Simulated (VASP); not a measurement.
ZnGeP$_{2}$ (chalcopyrite) is relaxed at rising pressure, each step from the one before. Symmetry mostly holds the structure type, and other phases were not tried. The k-mesh is the same at all pressures shown.

Given:

```cif
data_Ge2P4Zn2
_chemical_formula_sum 'Zn2 Ge2 P4'
_space_group_name_H-M_alt 'P 1'
_space_group_IT_number 1
_cell_length_a 6.58596
_cell_length_b 6.58596
_cell_length_c 6.58596
_cell_angle_alpha 131.312
_cell_angle_beta 131.312
_cell_angle_gamma 71.319
loop_
_space_group_symop_operation_xyz
  'x, y, z'
loop_
_atom_site_label
_atom_site_type_symbol
_atom_site_fract_x
_atom_site_fract_y
_atom_site_fract_z
_atom_site_occupancy
Zn1 Zn 0.00000 0.00000 0.00000 1
Zn2 Zn 0.75000 0.25000 0.50000 1
Ge1 Ge 0.50000 0.50000 0.00000 1
Ge2 Ge 0.25000 0.75000 0.50000 1
P1 P 0.87500 0.87284 0.49784 1
P2 P 0.12716 0.62500 0.00216 1
P3 P 0.37500 0.37716 0.50216 1
P4 P 0.62284 0.12500 0.99784 1
```

Method: PBEsol GGA, VASP's PBE PAW potentials (set 64) (plane waves; VASP). Settings: 500 eV cut-off, 6×6×6 Γ-centred mesh, Gaussian smearing of 0.050 eV, potentials Zn Ge_d P.

| P (GPa) | V (Å³/atom) | H − H(0) (eV/atom) | space group | gap on the mesh (eV) | k-mesh |
|---|---|---|---|---|---|
| 0 | 19.72 | 0.000 | I-42d | 1.13 | 6×6×6 |
| 5 | 18.70 | 0.599 | I-42d | 1.06 | 6×6×6 |
| 10 | 17.90 | 1.169 | I-42d | 1.00 | 6×6×6 |
| 20 | … | … | I-42d | 0.83 | 6×6×6 |
| 30 | 15.81 | 3.261 | I-42d | 0.67 | 6×6×6 |
| 45 | … | … | I-42d | 0.46 | 6×6×6 |

Question: Some entries are withheld; supply them.

Answer: 
- 20, V (Å³/atom): 16.70
- 20, H − H(0) (eV/atom): 2.247
- 45, V (Å³/atom): 14.81
- 45, H − H(0) (eV/atom): 4.692

Pressures at which the relaxation failed are left out.

The compound is ZnGeP2 in the chalcopyrite structure.
